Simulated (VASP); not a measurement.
# MnPbO3 (Pm-3m) in VASP: single point with r2SCAN+U

Aim: the single point of MnPbO3 with r2SCAN+U.

All numbers are computed with VASP 6.6.1; they aren't measurements. Logs are shortened: lines on timing, memory, paths and dates and some standing lists are left out, and cuts for length are marked.

**1. The cell of the first run**

It takes space group Pm-3m (No. 221, cubic). Conventional cell: a = 3.883 Å, b = 3.883 Å, c = 3.883 Å, α = 90.00°, β = 90.00°, γ = 90.00°. Within 2.6 Å of Mn (site symmetry m-3m) lie 6 O at 1.94 Å. Within 2.6 Å of O (site symmetry 4/mmm) lie 2 Mn at 1.94 Å. Within 3.6 Å of Pb (site symmetry m-3m) lie 12 O at 2.75 Å and 8 Mn at 3.36 Å.

**2. Single point, r2SCAN+U, collinear spin, ferromagnetic start**

POSCAR

```
MnPbO3
1.0
    3.8825718100      0.0000000000      0.0000000000
    0.0000000000      3.8825718100      0.0000000000
    0.0000000000      0.0000000000      3.8825718100
Mn O Pb
1 3 1
Direct
    0.0000000000      0.0000000000      0.0000000000
    0.5000000000      0.0000000000      0.0000000000
    0.0000000000      0.5000000000      0.0000000000
    0.0000000000      0.0000000000      0.5000000000
    0.5000000000      0.5000000000      0.5000000000
```

INCAR.step1

```
SYSTEM = MnPbO3
PREC = Accurate ; ENCUT = 520
ISMEAR = -1 ; SIGMA = 0.1
LREAL = .FALSE. ; LASPH = .TRUE.
NELM = 150 ; ISPIN = 2
MAGMOM = -1.25 0 0 0 0 ; LMAXMIX = 4
LDAU = .TRUE. ; LDAUTYPE = 2
LDAUL = 2 -1 -1 ; LDAUU = 4.25 0 0
LDAUJ = 0 0 0 ; NBANDS = 34
GGA = PE ; ALGO = Normal
EDIFF = 1E-4 ; LWAVE = .TRUE.
LCHARG = .FALSE.
```

INCAR.step2

```
SYSTEM = MnPbO3
PREC = Accurate ; ENCUT = 520
EDIFF = 1E-6 ; ISMEAR = -1
SIGMA = 0.1 ; LREAL = .FALSE.
LASPH = .TRUE. ; NELM = 150
ALGO = Normal ; ISIF = 2
LWAVE = .FALSE. ; LCHARG = .TRUE.
ISPIN = 2 ; MAGMOM = -1.25 0 0 0 0
LORBIT = 11 ; LMAXMIX = 4
LDAU = .TRUE. ; LDAUTYPE = 2
LDAUL = 2 -1 -1 ; LDAUU = 4.25 0 0
LDAUJ = 0 0 0 ; LDAUPRINT = 1
METAGGA = R2SCAN ; LMIXTAU = .TRUE.
LELF = .TRUE. ; LVHAR = .TRUE.
NBANDS = 34 ; ISTART = 1
```

KPOINTS

```
Automatic mesh
0
G
  6 6 6
  0 0 0
```

Potentials or basis: VASP PAW PBE potentials, release 64 (Mn_pv, O, Pb_d).

Started as:

```sh
> cat potpaw_PBE.64/Mn_pv/POTCAR potpaw_PBE.64/O/POTCAR potpaw_PBE.64/Pb_d/POTCAR > POTCAR
> cp INCAR.step1 INCAR
> mpirun -np 1 vasp_std > vasp.out
> cp INCAR.step2 INCAR
> mpirun -np 1 vasp_std > vasp.out
```

OUTCAR:

```text
SYSTEM = MnPbO3
   PREC = Accurate
   ENCUT = 520
   EDIFF = 1E-6
   ISMEAR = -1
   LREAL = .FALSE.
   LASPH = .TRUE.
   NELM = 150
   ISIF = 2
   ISPIN = 2
   LORBIT = 11
   METAGGA = R2SCAN
   ISTART = 1

 ion  position               nearest neighbor table
   1  0.000  0.000  0.000-   2 1.94   3 1.94   4 1.94   4 1.94   3 1.94   2 1.94   5 3.36   5 3.36
                             5 3.36   5 3.36   5 3.36   5 3.36   5 3.36   5 3.36
   2  0.500  0.000  0.000-   1 1.94   1 1.94   5 2.75   5 2.75   5 2.75   5 2.75
   3  0.000  0.500  0.000-   1 1.94   1 1.94   5 2.75   5 2.75   5 2.75   5 2.75
   4  0.000  0.000  0.500-   1 1.94   1 1.94   5 2.75   5 2.75   5 2.75   5 2.75
   5  0.500  0.500  0.500-   2 2.75   3 2.75   4 2.75   2 2.75   3 2.75   2 2.75   4 2.75   2 2.75
                             3 2.75   4 2.75   3 2.75   4 2.75   1 3.36   1 3.36   1 3.36   1 3.36

  LATTYP: Found a simple cubic cell.
 ALAT       =     3.8825718100

  Lattice vectors:

 A1 = (   3.8825718100,   0.0000000000,   0.0000000000)
 A2 = (   0.0000000000,   3.8825718100,   0.0000000000)
 A3 = (   0.0000000000,   0.0000000000,   3.8825718100)

Analysis of symmetry for initial positions (statically):
=====================================================================
 Subroutine PRICEL returns:
 Original cell was already a primitive cell.

 Routine SETGRP: Setting up the symmetry group for a
 simple cubic supercell.

 Subroutine GETGRP returns: Found 48 space group operations
 (whereof 48 operations were pure point group operations)
 out of a pool of 48 trial point group operations.

The static configuration has the point symmetry O_h .

Analysis of symmetry for dynamics (positions and initial velocities):
=====================================================================
 Subroutine PRICEL returns:
 Original cell was already a primitive cell.

 Routine SETGRP: Setting up the symmetry group for a
 simple cubic supercell.

 Subroutine GETGRP returns: Found 48 space group operations
 (whereof 48 operations were pure point group operations)
 out of a pool of 48 trial point group operations.

The dynamic configuration has the point symmetry O_h .

Analysis of structural, dynamic, and magnetic symmetry:
=====================================================================
 Subroutine PRICEL returns:
 Original cell was already a primitive cell.

 Routine SETGRP: Setting up the symmetry group for a
 simple cubic supercell.

 Subroutine GETGRP returns: Found 48 space group operations
 (whereof 48 operations were pure point group operations)
 out of a pool of 48 trial point group operations.

The overall configuration has the point symmetry O_h .

 Subroutine INISYM returns: Found 48 space group operations
 (whereof 48 operations are pure point group operations),
 and found     1 'primitive' translations

----------------------------------------------------------------------------------------

                                     Primitive cell

  volume of cell :      58.5273

  direct lattice vectors                    reciprocal lattice vectors
     3.882571810  0.000000000  0.000000000     0.257561237  0.000000000  0.000000000
     0.000000000  3.882571810  0.000000000     0.000000000  0.257561237  0.000000000
     0.000000000  0.000000000  3.882571810     0.000000000  0.000000000  0.257561237

  length of vectors
     3.882571810  3.882571810  3.882571810     0.257561237  0.257561237  0.257561237

  position of ions in fractional coordinates (direct lattice)
     0.000000000  0.000000000  0.000000000
     0.500000000  0.000000000  0.000000000
     0.000000000  0.500000000  0.000000000
     0.000000000  0.000000000  0.500000000
     0.500000000  0.500000000  0.500000000

  ion indices of the primitive-cell ions
   primitive index   ion index
                 1           1
                 2           2
                 3           3
                 4           4
                 5           5

[... 91 lines left out ...]
 LDA+U is selected, type is set to LDAUTYPE =  2
   angular momentum for each species LDAUL =     2   -1   -1
   U (eV)           for each species LDAUU =   4.2  0.0  0.0
   J (eV)           for each species LDAUJ =   0.0  0.0  0.0
   METAGGA = R2SCAN    functional components
   LHFCALC =     F    Hartree Fock is set to
   AEXX    =    0.0000 exact exchange contribution
   IVDW    =     0    specifies the selected vdW correction
   LEPSILON=     F    determine dielectric tensor
   LRPA    =     F    only Hartree local field effects (RPA)
 spin polarized calculation
  energy-cutoff  :      520.00
  volume of cell :       58.53
 maximum number of plane-waves:      1596
 NGX is ok and might be reduce to    30
   NGX = 15   NGY = 15   NGZ = 15

atom =   1  type =  1  l = 2

 onsite density matrix

spin component  1

  0.0626 -0.0000 -0.0000  0.0000 -0.0000
 -0.0000  0.0626 -0.0000  0.0000  0.0000
 -0.0000 -0.0000  0.2098  0.0000 -0.0000
  0.0000  0.0000  0.0000  0.0626 -0.0000
 -0.0000  0.0000 -0.0000 -0.0000  0.2098

spin component  2

  0.9628  0.0000  0.0000 -0.0000  0.0000
  0.0000  0.9628  0.0000 -0.0000  0.0000
  0.0000  0.0000  0.6668 -0.0000 -0.0000
 -0.0000 -0.0000 -0.0000  0.9628 -0.0000
  0.0000  0.0000 -0.0000 -0.0000  0.6668

 occupancies and eigenvectors

  o =  0.0626  v =  0.0006  0.0070 -0.0000 -1.0000 -0.0000  0.0000  0.0000  0.0000  0.0000  0.0000      0.0000  0.0000  0.0000  0.0000  0.0000  0.0000  0.0000  0.0000  0.0000  0.0000
  o =  0.0626  v = -0.0013 -1.0000  0.0000 -0.0070 -0.0000  0.0000  0.0000  0.0000  0.0000  0.0000      0.0000  0.0000  0.0000  0.0000  0.0000  0.0000  0.0000  0.0000  0.0000  0.0000
  o =  0.0626  v =  1.0000 -0.0013  0.0000  0.0006  0.0000  0.0000  0.0000  0.0000  0.0000  0.0000      0.0000  0.0000  0.0000  0.0000  0.0000  0.0000  0.0000  0.0000  0.0000  0.0000
  o =  0.2098  v =  0.0000 -0.0000 -0.9940  0.0000 -0.1090  0.0000  0.0000  0.0000  0.0000  0.0000      0.0000  0.0000  0.0000  0.0000  0.0000  0.0000  0.0000  0.0000  0.0000  0.0000
  o =  0.2098  v = -0.0000 -0.0000 -0.1090 -0.0000  0.9940  0.0000  0.0000  0.0000  0.0000  0.0000      0.0000  0.0000  0.0000  0.0000  0.0000  0.0000  0.0000  0.0000  0.0000  0.0000
  o =  0.6668  v =  0.0000  0.0000  0.0000  0.0000  0.0000  0.0000  0.0000  0.9997 -0.0000  0.0263      0.0000  0.0000  0.0000  0.0000  0.0000  0.0000  0.0000  0.0000  0.0000  0.0000
  o =  0.6668  v =  0.0000  0.0000  0.0000  0.0000  0.0000  0.0000 -0.0000 -0.0263 -0.0000  0.9997      0.0000  0.0000  0.0000  0.0000  0.0000  0.0000  0.0000  0.0000  0.0000  0.0000
  o =  0.9628  v =  0.0000  0.0000  0.0000  0.0000  0.0000  1.0000  0.0000  0.0000  0.0000  0.0000      0.0000  0.0000  0.0000  0.0000  0.0000  0.0000  0.0000  0.0000  0.0000  0.0000
  o =  0.9628  v =  0.0000  0.0000  0.0000  0.0000  0.0000  0.0000  0.9995 -0.0000  0.0313  0.0000      0.0000  0.0000  0.0000  0.0000  0.0000  0.0000  0.0000  0.0000  0.0000  0.0000
  o =  0.9628  v =  0.0000  0.0000  0.0000  0.0000  0.0000  0.0000  0.0313 -0.0000 -0.9995 -0.0000      0.0000  0.0000  0.0000  0.0000  0.0000  0.0000  0.0000  0.0000  0.0000  0.0000

 number of electron      44.9999988 magnetization      -3.0467056

 Free energy of the ion-electron system (eV)
  ---------------------------------------------------
  ext. energy  EPLUGINS =         0.00000000
  ---------------------------------------------------
  free energy    TOTEN  =       -94.58970888 eV

  energy without entropy =      -94.54380454  energy(sigma->0) =      -94.56675671

 E-fermi :   5.9442     XC(G=0): -12.5195

 val. band max:        5.7983622392   @ k =   0.5000   0.1667   0.0000
 cond. band min:       5.9653036377   @ k =   0.3333   0.1667   0.1667
 fundamental gap:      0.1669413985
 Fermi energy:         5.9442404928

 spin component 1

 k-point     1 :       0.0000    0.0000    0.0000
  band No.  band energies     occupation
      1     -41.3708      1.00000
      2     -41.3708      1.00000
      3     -41.3708      1.00000
      4     -13.6743      1.00000
      5     -12.0998      1.00000
      6     -12.0998      1.00000
[... 729 lines left out ...]
     33      22.6602      0.00000
     34      26.3921      0.00000
 Fermi energy:         5.9442404928

 spin component 2

 k-point     1 :       0.0000    0.0000    0.0000
  band No.  band energies     occupation
      1     -46.6511      1.00000
      2     -46.6511      1.00000
      3     -46.6510      1.00000
      4     -13.3418      1.00000
      5     -11.8565      1.00000
      6     -11.8565      1.00000
[... 729 lines left out ...]
     33      22.4207      0.00000
     34      26.3093      0.00000

------------------------ aborting loop because EDIFF is reached ----------------------------------------

  FORCE on cell =-STRESS in cart. coord.  units (eV):
  Direction    XX          YY          ZZ          XY          YZ          ZX
  --------------------------------------------------------------------------------------
  -------------------------------------------------------------------------------------
  Total        0.3544313      0.3544313      0.3544313     -0.0000000      0.0000000     -0.0000000
  in kB        9.7025116      9.7025116      9.7025116     -0.0000000      0.0000000     -0.0000000
  external PRESSURE =       9.7025116 kB  Pullay stress =       0.0000000 kB

 VOLUME and BASIS-vectors are now :
 -----------------------------------------------------------------------------
  energy-cutoff  :      520.00
  volume of cell :       58.53
      direct lattice vectors                 reciprocal lattice vectors
     3.882571810  0.000000000  0.000000000     0.257561237  0.000000000  0.000000000
     0.000000000  3.882571810  0.000000000     0.000000000  0.257561237  0.000000000
     0.000000000  0.000000000  3.882571810     0.000000000  0.000000000  0.257561237

 POSITION                                       TOTAL-FORCE (eV/Angst)
 -----------------------------------------------------------------------------------
      0.00000      0.00000      0.00000         0.000000      0.000000      0.000000
      1.94129      0.00000      0.00000         0.000000      0.000000      0.000000
      0.00000      1.94129      0.00000         0.000000      0.000000      0.000000
      0.00000      0.00000      1.94129         0.000000      0.000000      0.000000
      1.94129      1.94129      1.94129         0.000000      0.000000      0.000000
 -----------------------------------------------------------------------------------
    total drift:                                0.000000     -0.000000      0.000000

  FREE ENERGIE OF THE ION-ELECTRON SYSTEM (eV)
  ---------------------------------------------------
  free  energy   TOTEN  =       -94.5897088772 eV

  energy  without entropy=      -94.5438045425  energy(sigma->0) =      -94.56675671

 total charge

# of ion       s       p       d       tot
------------------------------------------
    1        0.339   6.375   4.801  11.515
    2        1.580   3.440   0.000   5.020
    3        1.580   3.440   0.000   5.020
    4        1.580   3.440   0.000   5.020
    5        1.476   0.353   9.866  11.695
--------------------------------------------------
tot          6.554  17.048  14.667  38.269

 magnetization (x)

# of ion       s       p       d       tot
------------------------------------------
    1       -0.017  -0.017  -3.612  -3.645
    2       -0.001   0.195   0.000   0.194
    3       -0.001   0.195   0.000   0.194
    4       -0.001   0.195   0.000   0.194
    5        0.072  -0.018   0.000   0.054
--------------------------------------------------
tot          0.051   0.550  -3.612  -3.011
```

Run time: 10 min. Hardware: 1 thread of Intel Xeon 8259CL, shared host; peak memory 0.24 GiB.

Results:

| Property | Result |
| --- | --- |
| Free energy | -94.5897 eV |
| Pressure | 1.0 GPa |
| Net moment | -3.05 μB per cell |
| Site moments | Mn -3.65; O +0.19; Pb +0.05 μB |
| Valence electrons inside the program's atomic spheres | Mn 11.52; O 5.02; Pb 11.70 |

Eigenvalues of the final occupation matrices:
| site | spin | trace | eigenvalues |
| --- | --- | --- | --- |
| site 1 d | 1 | 0.61 | 0.06 0.06 0.06 0.21 0.21 |
| site 1 d | 2 | 4.22 | 0.67 0.67 0.96 0.96 0.96 |

Caveat: the PAW data sets were made with another functional, which shifts forces and pressure a little; spin-orbit coupling is left out, which moves the levels of the heavy elements; a cell with one magnetic atom can't hold antiferromagnetic order, which such compounds often take. The state reached can hang on the start; a lower one may exist.
